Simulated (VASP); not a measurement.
HfTaN3:

```
CELL_PARAMETERS angstrom
3.75150 0.00000 0.00000
0.00000 3.75150 0.00000
0.00000 0.00000 3.90240
ATOMIC_POSITIONS crystal
Hf 0.50000 0.50000 0.50000
Ta 0.00000 0.00000 0.00000
N 0.00000 0.00000 0.50000
N 0.50000 0.00000 0.00000
N 0.00000 0.50000 0.00000
```

The cell was built by a generator and needn't be a form met in nature.

```yaml
Program: VASP 6.6.1
Task: relaxation of cell and atoms
Functional: PBE
Potentials_or_basis: VASP PAW PBE potentials, release 64 (Hf_pv, Ta_pv, N)
Cutoff: 520 eV
k_mesh: 4 × 4 × 4
Occupations: gaussian, width 0.15 eV
Spin: no spin polarisation
```

At the start: pressure 44.9 GPa; volume 10.98 Å³/atom.

Q: Where does the relaxation end?

A: Over 7 steps the energy falls by 228.9 meV/atom and the volume is 12.66 Å³/atom (+15.2 %); space group Pm-3m (No. 221, to 0.05 Å).

The path:
| step | energy change (eV) | largest force (eV/Å) | pressure (GPa) | volume (Å³) |
| --- | --- | --- | --- | --- |
| 1 | 0.0000 | 0.0000 | 44.90 | 54.92 |
| 2 | 1.8376 | 0.0000 | -38.75 | 83.11 |
| 3 | -1.1243 | 0.0000 | -3.30 | 64.32 |
| 4 | -1.1310 | 0.0000 | -0.92 | 63.67 |
| 5 | -1.1310 | 0.0000 | -0.27 | 63.49 |
| 6 | -1.1440 | 0.0000 | 0.53 | 63.26 |
| 7 | -1.1443 | 0.0000 | 0.39 | 63.29 |

Final structure:
```
CELL_PARAMETERS angstrom
3.98219 0.00000 0.00000
0.00000 3.98219 0.00000
0.00000 0.00000 3.99097
ATOMIC_POSITIONS crystal
Hf 0.50000 0.50000 0.50000
Ta 0.00000 0.00000 0.00000
N 0.00000 0.00000 0.50000
N 0.50000 0.00000 0.00000
N 0.00000 0.50000 0.00000
```

Caveat: the k mesh is coarse (spacing up to 0.42 Å⁻¹), so the values aren't converged; the volume moved by over 15 % at a fixed basis, so the end points are rough.

The PBE cell relaxation behind this (5 atoms in its input) took 32 s of wall time on one MPI rank of Intel Xeon 6975P-C (Granite Rapids). Launch command: `mpirun -np 1 vasp_std > vasp.out`. The host was shared with other jobs, which can slow a run.
